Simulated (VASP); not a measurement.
Calculation: PBE GGA, VASP's PBE PAW potentials (set 64) (plane waves; VASP).

A VASP calculation is set up with these files.

### INCAR
```
SYSTEM=InAs
PREC=Accurate; ENCUT=530; LREAL=.FALSE.
LASPH=.TRUE.
EDIFF=1E-7; NELM=100; ALGO=Normal
LMAXMIX=4
ISMEAR=1; SIGMA=0.1
GGA=PE
IBRION=6; NSW=1; ISIF=3
POTIM=0.015; NFREE=2
LWAVE=.FALSE.; LCHARG=.FALSE.
```

KPOINTS:
```
Automatic mesh
0
Gamma
9 9 9
0 0 0
```

File POSCAR:
```
InAs
1
    0.0000000000     3.0929167400     3.0929167400
    3.0929167400     0.0000000000     3.0929167400
    3.0929167400     3.0929167400     0.0000000000
In As
1 1
Direct
  0.0000000000   0.0000000000   0.0000000000
  0.2500000000   0.2500000000   0.2500000000
```

POTCAR, in this order: In_d As (PBE.64 set). Program: vasp_std.

The resulting files:

File OUTCAR:
```


   1 f  =    5.946419 THz    37.362451 2PiTHz  198.351179 cm-1    24.592401 meV

   2 f  =    5.946419 THz    37.362451 2PiTHz  198.351179 cm-1    24.592401 meV

   3 f  =    5.946419 THz    37.362451 2PiTHz  198.351179 cm-1    24.592401 meV

   4 f/i=    0.000783 THz     0.004921 2PiTHz    0.026125 cm-1     0.003239 meV

   5 f/i=    0.000783 THz     0.004921 2PiTHz    0.026125 cm-1     0.003239 meV

   6 f/i=    0.000783 THz     0.004921 2PiTHz    0.026125 cm-1     0.003239 meV

 ELASTIC MODULI CONTR FROM IONIC RELAXATION (kBar)
 Direction    XX          YY          ZZ          XY          YZ          ZX
 --------------------------------------------------------------------------------
 XX          -0.0000      0.0000      0.0000      0.0000     -0.0000      0.0000
 YY           0.0000     -0.0000      0.0000      0.0000      0.0000      0.0000
 ZZ           0.0000      0.0000     -0.0000     -0.0000      0.0000      0.0000
 XY           0.0000      0.0000     -0.0000   -174.2568      0.0000      0.0000
 YZ          -0.0000      0.0000      0.0000      0.0000   -174.2568      0.0000
 ZX           0.0000      0.0000      0.0000      0.0000      0.0000   -174.2568
 --------------------------------------------------------------------------------

 TOTAL ELASTIC MODULI (kBar)
 Direction    XX          YY          ZZ          XY          YZ          ZX
 --------------------------------------------------------------------------------
 XX         706.9880    380.7281    380.7281     -0.0000     -0.0000      0.0000
 YY         380.7281    706.9880    380.7281      0.0000     -0.0000      0.0000
 ZZ         380.7281    380.7281    706.9880     -0.0000      0.0000      0.0000
 XY          -0.0000      0.0000     -0.0000    327.3397      0.0000      0.0000
 YZ          -0.0000     -0.0000      0.0000      0.0000    327.3397      0.0000
 ZX           0.0000      0.0000      0.0000      0.0000      0.0000    327.3397
 --------------------------------------------------------------------------------
```
(Selected blocks of OUTCAR.)

InAs is a semiconductor, but PBE without spin–orbit coupling closes its small gap. The run uses a smearing meant for metals (ISMEAR=1).

The compound is InAs in the zinc blende structure. It was relaxed first, which changed the volume by +6 %.
